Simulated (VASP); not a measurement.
A 71-atom supercell of AlN (wurtzite) holds Ge on the Al site with a neighbouring N vacancy in charge state -2. It is relaxed twice, once without spin polarisation (a closed shell, 0 μB) and once with the total moment held at 2 μB. An open-shell state with zero total moment was not tried. The numbers are results of PBE GGA, VASP's PBE PAW potentials (set 64) (plane waves; VASP 6.6.1), not measurements. Settings: PREC = Normal, LREAL = Auto, ISYM = 0, NELECT = 286.0, EDIFF = 1E-5, 400 eV cut-off, 1×1×1 Γ-centred mesh, Gaussian smearing of 0.050 eV, potentials Al N Ge.

The cell is charged, with a uniform compensating background. The supercell is sampled at Γ alone, which is coarse: total energies, pressure and levels can be off, energies of defects by several tenths of an eV.

### Question
Which spin state lies lower, and by how much?

### Answer
In these two runs the state with 2 μB lies lower, by 0.09 eV. That is less than the possible error of the Γ-only sampling, so the order is not settled.

The cell is a supercell with a defect, built from AlN (wurtzite).
